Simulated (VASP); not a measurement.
Computed with vdW-DF-cx, VASP's PBE PAW potentials (set 64) (plane waves; VASP 6.6.1).

A VASP calculation is set up with these files.

File KPOINTS:
```
Automatic
0
gamma
 7 7 7
0 0 0
```

### INCAR
```
SYSTEM = CdF2
PREC = Accurate
ENCUT = 520
EDIFF = 1E-6
NELM = 100
ALGO = Normal
LREAL = .FALSE.
LASPH = .TRUE.
ISMEAR = 0
SIGMA = 0.05
GGA = CX
LUSE_VDW = .TRUE.
AGGAC = 0.0
LMAXMIX = 4
LWAVE = .FALSE.
LCHARG = .FALSE.
IBRION = 2
ISIF = 3
NSW = 60
EDIFFG = -0.02
```

File POSCAR:
```
CdF2
1
    0.0000000000     2.6950000000     2.6950000000
    2.6950000000     0.0000000000     2.6950000000
    2.6950000000     2.6950000000     0.0000000000
Cd F
1 2
Direct
  0.0000000000   0.0000000000   0.0000000000
  0.2500000000   0.2500000000   0.2500000000
  0.7500000000   0.7500000000   0.7500000000
```

POTCAR, in this order: Cd F (PBE.64 set). Program: vasp_std.

Q: Estimate the energy per atom (σ→0), volume per atom.

A: 
```
Quantity                        Value
---------------------  --------------
energy per atom (σ→0)  -1.295 eV/atom
volume per atom         13.23 Å³/atom
```

File OSZICAR:
```
...
DAV:   1    -0.389186196269E+01   -0.68116E-02   -0.13827E-01   684   0.451E+00    0.622E-01
DAV:   2    -0.388584322701E+01    0.60187E-02   -0.22297E-02   687   0.145E+00    0.138E-01
DAV:   3    -0.388541661813E+01    0.42661E-03   -0.10469E-03   680   0.644E-01    0.140E-01
DAV:   4    -0.388536030383E+01    0.56314E-04   -0.15771E-04   697   0.160E-01    0.961E-02
DAV:   5    -0.388535050963E+01    0.97942E-05   -0.36144E-05   710   0.778E-02    0.126E-02
DAV:   6    -0.388534885298E+01    0.16566E-05   -0.76047E-06   781   0.547E-02    0.215E-03
DAV:   7    -0.388534921406E+01   -0.36108E-06   -0.79903E-07   520   0.932E-03
   3 F= -.38853492E+01 E0= -.38853492E+01  d E =-.259135E-02
```

The compound is CdF2 in the fluorite structure. This run relaxes it. Symmetry was kept, so distortions that lower it aren't found.
